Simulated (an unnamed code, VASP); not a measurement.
**HfBr: VASP beside the unnamed code**

```
Hf Br
1.0
     3.66078    0.00000    0.00000
     0.00000    3.66078    0.00000
     0.00000    0.00000    3.66078
Hf Br
1 1
Direct
  0.50000 0.50000 0.50000
  0.00000 0.00000 0.00000
```

Change from the starting cell: species swapped into the CsBr type (Pm-3m, No. 221).

Alike in both runs: task relaxation of cell and atoms; functional PBE; k mesh 6 × 6 × 6; occupations gaussian, width 0.1 eV; no spin polarisation.

```csv
,VASP,unnamed code
version,VASP 6.6.1,unnamed code
potentials or method,"VASP PAW PBE potentials, release 64 (Hf_pv, Br)","scalar-relativistic, plane waves, PAW"
plane-wave cutoff (eV),600,420
valence electrons in the cell,17,33
```

```tsv
	VASP	unnamed code	unnamed code less VASP
gap on the k mesh at the Fermi level, each at its own relaxed structure (eV)	none	none	-
relaxed volume (Å³/atom)	20.60	20.66	+0.067
relaxed cell length with the largest relative difference (Å)	3.454	3.457	+0.0037
energy change over the relaxation (meV/atom)	-108	-98	+10.6
```

A gap of «none» marks a metal or a gap that the smearing closes. The two sets of potentials don't hold the same shells in valence.

Caveats: the volume moved by over 15 % (VASP); an odd number of electrons without spin polarisation forces a metal; a magnetic or distorted state may lie lower. Spin-orbit coupling is left out, which matters for the levels of Hf.

How long it took:

|  | VASP | unnamed code |
| --- | --- | --- |
| wall time | not given | 5.6 s |
| run on | 1 core | 1 thread |
| processor | Intel Xeon 6975P-C (Granite Rapids) | Arm Neoverse V2 |
| launch command | `mpirun -np 1 vasp_std > vasp.out` | `dft run input.yaml --threads 1 --pin off --max-ram 2560MiB --backend cpu --events-out ev --progress --plain --runs-dir out` |

Each time is that of a single run on a shared host, so it is rough. The unnamed code's time covers its whole relaxation, of 4 steps. The unnamed code was a development build. These times show the scale of the cost.
